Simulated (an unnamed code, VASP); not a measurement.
# SnS2 in two plane-wave programs, part 2 of 2

Wanted: the spread between two codes on one cell, functional and k mesh. The cell is taken from a series of runs on this material, whose earlier steps may have relaxed, scaled, displaced or heated it; both programs get it as it stands.

VASP 6.6.1 and the unnamed code.

So far: Set-up; VASP: zone-centre phonons, PBE, pair 1.

### 3. The unnamed code: zone-centre phonons, PBE, pair 1

Level of this step: the unnamed code beside VASP: Kohn-Sham DFT, plane waves, PBE (unnamed code).

The unnamed code runs on its PAW soft_1 files.

The same cell, functional and mesh now go to the unnamed code, which takes its cutoff from its data sets.

Input file input.yaml:

```yaml
crystal:
  lattice:
    - [3.7014757281, 0.0, 0.0]
    - [-1.8507378641, 3.1414605718, 0.0]
    - [0.0, 0.0, 29.504]
  atoms:
    - { symbol: Sn, position: [0.0, 0.0, 0.3389370933] }
    - { symbol: S, position: [0.3337066172, 0.6674132343, 0.3894778831] }
    - { symbol: S, position: [0.6662933828, 0.3325867657, 0.2883963035] }
  periodic: [true, true, false]
kpoints:
  mp_grid: { grid: [9, 9, 1] }
hamiltonian:
  xc: pbe
  pseudopotentials: { kind: paw, paw: { folder: soft_1 } }
scf:
  occupations: { method: fixed }
output:
  eigenvalues: true
phonons:
  method: dfpt
```

Run with:

```
> dft run input.yaml --threads 4 --pin off --max-ram 16384MiB --backend cpu --events-out ev --progress --plain --runs-dir out
```

Numbers of over 12 decimals in the logs are rounded to 6 here.

Output:

```text
Warning: crystal.symmetry: narrowed to the stabiliser of the run's FFT grids — unitary ops 4 → 2. A phonons.method: dfpt run fills in the rows of the dynamical matrix that it does not solve by its symmetry operations, which is exact only for operations that map its FFT grids onto themselves: filled in by any other, the frequencies could depend on the order in which like atoms are typed, or, by more than the grids' own error, on where the crystal sits among the grids' points. Excluded: 2 operations. The run can therefore solve more perturbations, solve them on more k-points, or both, and cost more. [rest of the remark cut]
Engine: dft, aarch64-unknown-linux-gnu
Pseudopotentials: kind: paw
Pseudopotential: Sn, paw, valence charge 14, recommended cutoff 420 eV (normal), soft_1/Sn.paw
Pseudopotential: S, paw, valence charge 6, recommended cutoff 420 eV (normal), soft_1/S.paw
Functional definition: PBE
  parameter kappa = 0.804
  parameter beta = 0.066725
  exchange = pbe_x(kappa = kappa, mu = beta*pi^2/3)
  correlation = pbe_c(beta = beta)
Crystal: 3 atoms, lattice volume = 343.074 Å³
Basis set: ecut = 420 eV, 6647 PW (Γ), exchange–correlation on 50×50×400 points (8 copies of the dense FFT grid, shifted against one another)
Bands: 17, of which v1, the nominal top of the filled ones, is band 13 counted from 1 (12 counted from 0)
Symmetry: 4 space group operations
k-points: 25 of 81 (irreducible under 2 space group operations, time reversal used)
Non-local potential: Sn, projectors of the file, l = 0: 2, l = 1: 2, l = 2: 2, l = 3: 1
Non-local potential: S, projectors of the file, l = 0: 2, l = 1: 2, l = 2: 1
PAW form: soft (Blöchl's): semilocal exchange-correlation on the pseudo side does not see the compensation charge
PAW one-centre angular grid: Sn, 590 points (default); XC on 64 Gauss nodes
PAW one-centre angular grid: S, 110 points (default); XC on 64 Gauss nodes
Initial density: superposition of atomic densities (neutral atoms: chi_scale 0, normalization atom)
Initial wavefunctions: pseudopotential atomic-orbital guess
Functional: x = pbe(κ = 0.804, μ = 0.219515), c = pbe(β = 0.066725)
SCF iter   1: F=—  HF=-7830.065733 eV  |F-HF|=—  |Δ(HF+E_count)|=         —  Δρ=1.80e-2  dr2=1.79e0  ethr=3.10e-3  ⟨swp⟩=8.2  Hψ=2772  notcnv=0  defer=43
preconditioner: auto → none  [insulator: Δε(μ)=1.986 eV  Ē_g=15.601 eV  n_scr=16 (ndim 8)  ℏωp=10.2 eV  f_vac=0.763  ε∞_Penn≈1.4]
SCF iter   2: F=—  HF=-7829.631440 eV  |F-HF|=—  |Δ(HF+E_count)|=   4.34e-1  Δρ=8.55e-3  dr2=3.97e-1  ethr=3.10e-3  ⟨swp⟩=5.1  Hψ=1418  notcnv=0  defer=43
SCF iter   3: F=—  HF=-7829.550640 eV  |F-HF|=—  |Δ(HF+E_count)|=   8.08e-2  Δρ=4.37e-3  dr2=6.55e-2  ethr=1.53e-3  ⟨swp⟩=4.8  Hψ=1014  notcnv=0  defer=48
SCF iter   4: F=—  HF=-7829.544805 eV  |F-HF|=—  |Δ(HF+E_count)|=   5.83e-3  Δρ=1.78e-3  dr2=7.57e-3  ethr=2.52e-4  ⟨swp⟩=3.8  Hψ=970  notcnv=0  defer=50
SCF iter   5: F=—  HF=-7829.544706 eV  |F-HF|=—  |Δ(HF+E_count)|=   9.83e-5  Δρ=3.38e-4  dr2=2.53e-4  ethr=2.91e-5  ⟨swp⟩=4.0  Hψ=838  notcnv=0  defer=50
SCF iter   6: F=—  HF=-7829.544798 eV  |F-HF|=—  |Δ(HF+E_count)|=   9.19e-5  Δρ=5.11e-5  dr2=6.75e-6  ethr=9.74e-7  ⟨swp⟩=2.4  Hψ=806  notcnv=0  defer=50
SCF iter   7: F=—  HF=-7829.544804 eV  |F-HF|=—  |Δ(HF+E_count)|=   5.39e-6  Δρ=1.47e-5  dr2=8.10e-7  ethr=2.59e-8  ⟨swp⟩=3.4  Hψ=1004  notcnv=0  defer=50
SCF iter   8: F=—  HF=-7829.544788 eV  |F-HF|=—  |Δ(HF+E_count)|=   1.60e-5  Δρ=4.04e-6  dr2=4.48e-8  ethr=3.12e-9  ⟨swp⟩=2.9  Hψ=879  notcnv=0  defer=50
SCF iter   9: F=—  HF=-7829.544788 eV  |F-HF|=—  |Δ(HF+E_count)|=   4.37e-9  Δρ=5.29e-7  dr2=1.31e-9  ethr=1.72e-10  ⟨swp⟩=3.4  Hψ=967  notcnv=0  defer=50
SCF iter  10: F=-7829.544788 eV  HF=-7829.544788 eV  |F-HF|=5.09e-11  |Δ(HF+E_count)|=  4.09e-10  Δρ=1.44e-7  dr2=7.18e-11  ethr=1.00e-12  ⟨swp⟩=26.6  Hψ=5721  notcnv=0
SCF 1 converged in 10 iterations: F = -7829.544788 eV  dr2 = 7.18e-11
  greatest PAW one-centre occupation: 0.993 electrons in one spin orbital (limit 2), on the Sn atom at site 0 (counted from 0), in its partial waves of l = 2
DFPT response loops at Γ: preconditioner auto → none (the input reference at scf.mixing.eps_inf says where Resta's filter doesn't serve); β = 0.50; Broyden in place of MSR1
SCF converged after 10 iterations
Free energy (F): -7829.544788 eV
Harris-Foulkes:  -7829.544788 eV  (|F-HF|=5.09e-11)
Internal energy: -7829.544788 eV  (E = F + TS)
E sigma→0 (E₀):  -7829.544788 eV
Fermi energy:    -6.729833 eV
--- Per-component energies (eV) ---
  E_band       = -458.564984
  E_kinetic    = 378.373676
  E_local      = -33203.257086  (includes V_loc(G=0)·N_el)
  E_nonlocal   = 214.298676
  E_hartree    = 16371.070341
  E_xc         = -302.020983
  E_vxc        = -243.649910  (∫ρ·V_xc dr)
  E_paw        = -5589.093906  (= ΣΔE_a)
  E_vpaw       = -346.471611  (= ΣTr[D̂ρ^β])
  E_aug_tail   = 0.000294  (compensation charges beyond the density's cutoff)
  E_ewald      = 14301.084199
  E_smearing   = -0.000000  (= −TS)
  E_closure    = 0.000000  (closes the sum)
  Σ components = -7829.544788   (vs F -7829.544788, Δ=0.00e0)
--- Band table (eV; the first three rows and the last of 25) ---
  k-point 0: bands = [... 9 lower, -7.2516, -7.1575, -6.8824, -6.7905, -4.3388, -2.8989, -1.3885, -1.1688]
  k-point 1: bands = [... 9 lower, -7.6242, -7.5888, -7.3169, -6.8007, -3.9133, -2.3658, -1.3122, -1.0908]
  k-point 2: bands = [... 9 lower, -8.2389, -8.2260, -7.4395, -6.8558, -4.0584, -1.9815, -0.6102, -0.5383]
  k-point 24: bands = [... 9 lower, -9.7304, -8.7218, -7.8085, -7.0464, -3.9679, -1.1098, -0.4277, 0.1007]
--- Phonons (Γ-DFPT): 9 representative perturbations + reference, on 25 of 81 k-points (Σ response iterations 39) ---
  ASR residual: 2.488e-4 → 0.000e0 eV/Å²; symmetrization residual: 7.054e-6 eV/Å²
  The last average, over the group as it would stand without the narrowing to the FFT grids, took up to 3.448e-6 eV/Å² of the zone centre's force constants
  ASR residual per site (eV/Å²): 2.49e-4 2.40e-4 2.38e-4
  Γ frequencies (cm⁻¹): 0.00 0.00 0.00 186.38 189.99 192.76 203.32 300.85 350.26
  non-analytic LO–TO correction: not included (Born effective charges unavailable; polar crystals: no LO–TO splitting at Γ)
```

Wall time 34 s (4 threads of Arm Neoverse V2, shared host); peak memory 0.97 GiB.

The column dr2 measures how far the density is from self-consistency, as an energy; F and HF (Harris–Foulkes) agree once it is small.

### 4. Side by side

Known differences besides the potentials themselves: fixed occupations in the unnamed code, narrow Gaussian smearing in VASP; the unnamed code cuts the interaction across the vacuum, VASP repeats the sheet without a dipole correction; the cutoff is 420 eV in the unnamed code and 500 eV in VASP. Total energies have different zeros and are not compared.

The two programs side by side:

| quantity | unnamed code | VASP | difference |
| --- | --- | --- | --- |
| optical mode 1 (cm⁻¹) | 186.4 | 185.1 | +0.70 % |
| optical mode 2 (cm⁻¹) | 190.0 | 189.1 | +0.50 % |
| optical mode 3 (cm⁻¹) | 192.8 | 191.7 | +0.54 % |
| optical mode 4 (cm⁻¹) | 203.3 | 202.1 | +0.60 % |
| optical mode 5 (cm⁻¹) | 300.9 | 301.0 | -0.06 % |
| optical mode 6 (cm⁻¹) | 350.3 | 350.9 | -0.20 % |

Modes are paired by rising frequency, not by their patterns, so a pair may set unlike modes beside each other; they are those without the splitting of longitudinal modes. Where the cell holds vacuum, a pressure given here is an average over it and none of the material.

### 5. VASP: zone-centre phonons, PBE, pair 2

Second derivatives magnify differences that forces hide, and they need a tight electronic threshold.

Input file INCAR:

```
SYSTEM = SnS2
PREC = Accurate
ENCUT = 500
EDIFF = 1E-08
NELM = 120
ISMEAR = 0
SIGMA = 0.01
LREAL = .FALSE.
ALGO = Normal
GGA = PE
NBANDS = 19
LORBIT = 11
LWAVE = .FALSE.
LCHARG = .FALSE.
ISIF = 2
IBRION = 8
LASPH = .TRUE.
GGA_COMPAT = .FALSE.
EFERMI = MIDGAP
NELMDL = -8
KPAR = 2
```

Input file POSCAR:

```
SnS2
1.0
    3.6644609708      0.0000000000      0.0000000000
   -1.8322304854      3.2055720120      0.0000000000
    0.0000000000      0.0000000000     29.5040000000
Sn S
1 2
Direct
    0.0000000000      0.0000000000      0.3389370933
    0.3331985013      0.6663970026      0.3892621295
    0.6668014987      0.3336029974      0.2886120571
```

Input file KPOINTS:

```
Automatic mesh
0
Gamma
9 9 1
0 0 0
```

PAW data sets: Sn_d and S (PBE family, release 64).

Run with:

```
> mpirun -np 2 vasp_std
```

Output:

```text
[... set-up lines as in an earlier step ...]
 entering main loop
       N       E                     dE             d eps       ncg     rms          rms(c)
DAV:   1     0.182054095995E+03    0.18205E+03   -0.10456E+04  1150   0.101E+03
DAV:   2     0.971816638344E+01   -0.17234E+03   -0.16789E+03  1303   0.221E+02
DAV:   3    -0.129668981246E+02   -0.22685E+02   -0.22346E+02  1155   0.933E+01
DAV:   4    -0.137182497270E+02   -0.75135E+00   -0.75009E+00  1454   0.201E+01
[...]
DAV:  27    -0.132107090432E+02   -0.90487E-07   -0.37991E-10  1065   0.946E-05    0.487E-05
DAV:  28    -0.132107090777E+02   -0.34417E-07    0.34530E-11  1056   0.594E-05    0.150E-05
DAV:  29    -0.132107090835E+02   -0.58253E-08    0.25363E-10   956   0.306E-05
   1 F= -.13210709E+02 E0= -.13210709E+02  d E =0.000000E+00
 Linear response reoptimize wavefunctions to high precision
DAV:   1    -0.132107090856E+02   -0.21469E-08    0.28079E-10  1042   0.179E-05
DAV:   2    -0.132107090856E+02   -0.12733E-10    0.29005E-10   709   0.713E-06
 Linear response DOF=           6
 Linear response progress:
[...]
RMM:  11    -0.101940838764E+00   -0.21109E-07    0.46689E-07  2132   0.469E-05    0.976E-06
RMM:  12    -0.101940817431E+00    0.21333E-07    0.99785E-08  2060   0.266E-05    0.298E-06
RMM:  13    -0.101940821129E+00   -0.36976E-08    0.38432E-08  2044   0.187E-05    0.102E-06
 first order change of Fermi-energy  -0.42839E-01
 force on displaced ion       2 direction 2 :   0.000  -3.443   0.092
 Linear response progress:
  Degree of freedom:   6/  6
       N       E                     dE             d eps       ncg     rms          rms(c)
RMM:   1    -0.143458633384E+00   -0.14346E+00    0.25157E-03  2207   0.195E+00
RMM:   2    -0.140294493438E+00    0.31641E-02   -0.32936E-03  1829   0.344E-01    0.181E-01
RMM:   3    -0.140111394415E+00    0.18310E-03   -0.37797E-04  1864   0.115E-01    0.735E-02
RMM:   4    -0.140103105085E+00    0.82893E-05   -0.95040E-05  1936   0.550E-02    0.350E-02
[...]
RMM:  17    -0.140106352363E+00   -0.99654E-08    0.13814E-07  1923   0.424E-05    0.205E-06
RMM:  18    -0.140106364537E+00   -0.12174E-07    0.32603E-08  2023   0.265E-05    0.132E-06
RMM:  19    -0.140106362636E+00    0.19014E-08    0.22770E-08  1912   0.211E-05    0.672E-07
 first order change of Fermi-energy   0.97702E-01
 force on displaced ion       2 direction 3 :   0.000   0.088  -9.847
 Linear response finished
```

Parts of OUTCAR (step 5):

```text
  Total        0.4698405      0.0662864     -0.0433506      0.0000000      0.0039250      0.0000000
  in kB        2.1720234      0.3064351     -0.2004052      0.0000000      0.0181450      0.0000000
  external PRESSURE =       0.7593511 kB  Pullay stress =       0.0000000 kB

 POSITION                                       TOTAL-FORCE (eV/Angst)
 -----------------------------------------------------------------------------------
      0.00000      0.00000     10.00000        -0.000000     -0.000000      0.000000
     -0.00000      2.13618     11.48479         0.000000      0.001268     -0.006511
      1.83223      1.06939      8.51521         0.000000     -0.001268      0.006511
 -----------------------------------------------------------------------------------
    total drift:                                0.000000      0.000000      0.000075

[... 1 part as in an earlier step ...]

[... 1 further part left out ...]
```

### 6. The unnamed code: zone-centre phonons, PBE, pair 2

The same cell, functional and mesh now go to the unnamed code, which takes its cutoff from its data sets.

The cell is taken from a series of runs on this material, whose earlier steps may have relaxed, scaled, displaced or heated it; both programs get it as it stands.

input.yaml, the sections that differ from step 3:

```yaml
crystal:
  lattice:
    - [3.6644609708, 0.0, 0.0]
    - [-1.8322304854, 3.205572012, 0.0]
    - [0.0, 0.0, 29.504]
  atoms:
    - { symbol: Sn, position: [0.0, 0.0, 0.3389370933] }
    - { symbol: S, position: [0.3331985013, 0.6663970026, 0.3892621295] }
    - { symbol: S, position: [0.6668014987, 0.3336029974, 0.2886120571] }
  periodic: [true, true, false]
# kpoints, hamiltonian, scf, output, phonons: as in step 3
```

Run with:

```
> dft run input.yaml --threads 4 --pin off --max-ram 16384MiB --backend cpu --events-out ev --progress --plain --runs-dir out
```

Output:

```text
[...]
Crystal: 3 atoms, lattice volume = 346.574 Å³
Basis set: ecut = 420 eV, 6767 PW (Γ), exchange–correlation on 50×50×400 points (8 copies of the dense FFT grid, shifted against one another)
Bands: 17, of which v1, the nominal top of the filled ones, is band 13 counted from 1 (12 counted from 0)
Symmetry: 4 space group operations
[...]
k-point 2: bands = [... 9 lower, -8.2849, -8.1355, -7.3990, -6.7991, -4.0605, -1.9189, -0.7652, -0.4796]
  k-point 24: bands = [... 9 lower, -9.7561, -8.6605, -7.7838, -7.0636, -4.1101, -1.1557, -0.5070, -0.0975]
[...]
ASR residual: 6.409e-5 → 0.000e0 eV/Å²; symmetrization residual: 1.075e-5 eV/Å²
[...]
ASR residual per site (eV/Å²): 6.41e-5 2.85e-5 1.76e-5
  Γ frequencies (cm⁻¹): 0.00 0.00 0.00 186.80 188.54 193.33 198.82 297.91 346.61
[...]
[key lines of the parts left out:]
SCF converged after 11 iterations
Free energy (F): -7829.552840 eV
Fermi energy:    -6.772058 eV
```

Run time: 36 s. Hardware: 4 threads of Arm Neoverse V2, shared host; peak memory 0.97 GiB.

### 7. Side by side

The two programs side by side:

| quantity | unnamed code | VASP | difference |
| --- | --- | --- | --- |
| optical mode 1 (cm⁻¹) | 186.8 | 185.7 | +0.58 % |
| optical mode 2 (cm⁻¹) | 188.5 | 187.5 | +0.53 % |
| optical mode 3 (cm⁻¹) | 193.3 | 192.2 | +0.59 % |
| optical mode 4 (cm⁻¹) | 198.8 | 197.9 | +0.48 % |
| optical mode 5 (cm⁻¹) | 297.9 | 298.0 | -0.04 % |
| optical mode 6 (cm⁻¹) | 346.6 | 347.4 | -0.22 % |

Modes are paired by rising frequency, not by their patterns, so a pair may set unlike modes beside each other; they are those without the splitting of longitudinal modes. Where the cell holds vacuum, a pressure given here is an average over it and none of the material.

### 8. Summary of results

| Item | Value |
| --- | --- |
| r.m.s. difference of the optical zone-centre modes, each program's sorted by frequency (zone-centre phonons, PBE, pair 1) | 0.97 cm⁻¹ |
| difference in optical mode 1 (zone-centre phonons, PBE, pair 1) | +0.7 % |
| r.m.s. difference of the optical zone-centre modes, each program's sorted by frequency (zone-centre phonons, PBE, pair 2) | 0.91 cm⁻¹ |
| difference in optical mode 3 (zone-centre phonons, PBE, pair 2) | +0.6 % |

**Reading.** The r.m.s. difference of the optical zone-centre modes, each program's sorted by frequency is 0.97 cm⁻¹ (zone-centre phonons, PBE, pair 1). Among the rows given in per cent, the largest difference of the zone-centre phonons, PBE, pair 1 pair is in optical mode 1, +0.7 %. Among the rows given in per cent, the largest difference of the zone-centre phonons, PBE, pair 2 pair is in optical mode 3, +0.6 %. How closely two codes agree says nothing of how well the functional describes the real material.

[Lines on the potential files, build, host, timing and source positions are cut from VASP's logs without a mark.]

[Logs are printed without paths, hosts, clocks, repeated set-up lines and the standing remarks that a program may print on its own settings, such as how far it seeks lower states.]

[Hosts, paths, dates, database ids (printed as entryN), source tags and the programs' standing remarks are cut or masked in the printed files.]

[VASP runs that did not converge can be left out without a line of their own.]
